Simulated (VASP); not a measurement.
Given:

```yaml
crystal:
  lattice:
    - [0.00000, 2.26599, 2.26599]
    - [2.26599, 0.00000, 2.26599]
    - [2.26599, 2.26599, 0.00000]
  atoms:
    - { symbol: B, position: [0.00000, 0.00000, 0.00000] }
    - { symbol: P, position: [0.25000, 0.25000, 0.25000] }
```

Level of theory: r2SCAN meta-GGA, VASP's PBE PAW potentials (set 64) (plane waves; VASP). Numerical set-up: 600 eV cut-off, 10×10×10 Γ-centred mesh, Gaussian smearing of 0.050 eV, potentials B P.

Each row applies one change to this cell, which was relaxed at other settings and keeps the small stress of the first row; at a fixed cut-off the stress holds a Pulay part, so it need not integrate to ΔE exactly. The atoms keep their fractional positions, so the shear rows give the clamped-ion response, which is stiffer than with relaxed atoms. Stress is in GPa, positive when the cell is compressed; gaps are those on the k-mesh, and 0.00 means metallic.

| change | ΔE (meV/atom) | σxx | σyy | σzz | largest shear component, with its sign (GPa) | gap (eV) |
|---|---|---|---|---|---|---|
| none | 0.0 | 0.01 | 0.01 | 0.01 | 0.00 | 1.44 |
| isotropic strain of +4.0 % | [?] | [?] | [?] | [?] | [?] | [?] |
| uniaxial strain of +1.0 % along z | 1.2 | -0.68 | -0.68 | -3.58 | 0.00 | 1.38 |
| shear strain γ_xz = +1.5 % | 1.8 | 0.08 | 0.03 | 0.08 | -3.24 | 1.41 |
| shear strain γ_yz = +0.5 % | 0.2 | 0.02 | 0.02 | 0.02 | -1.08 | 1.43 |
| isotropic strain of -1.0 % | [?] | [?] | [?] | [?] | [?] | [?] |
| biaxial strain of -1.5 % in the xy plane | 7.6 | 6.99 | 6.99 | 2.39 | 0.00 | 1.28 |

### Question
What belongs in the gaps?

### Answer

- isotropic strain of -1.0 %, ΔE (meV/atom): 5.9
- isotropic strain of -1.0 %, σxx: 5.45
- isotropic strain of -1.0 %, σyy: 5.45
- isotropic strain of -1.0 %, σzz: 5.45
- isotropic strain of -1.0 %, largest shear component, with its sign (GPa): 0.00
- isotropic strain of -1.0 %, gap (eV): 1.40
- isotropic strain of +4.0 %, ΔE (meV/atom): 79.2
- isotropic strain of +4.0 %, σxx: -16.01
- isotropic strain of +4.0 %, σyy: -16.01
- isotropic strain of +4.0 %, σzz: -16.01
- isotropic strain of +4.0 %, largest shear component, with its sign (GPa): 0.00
- isotropic strain of +4.0 %, gap (eV): 1.59

Failed runs are left out, and for metals the shear rows, which the mesh's noise covers.

The compound is BP in the zinc blende structure.
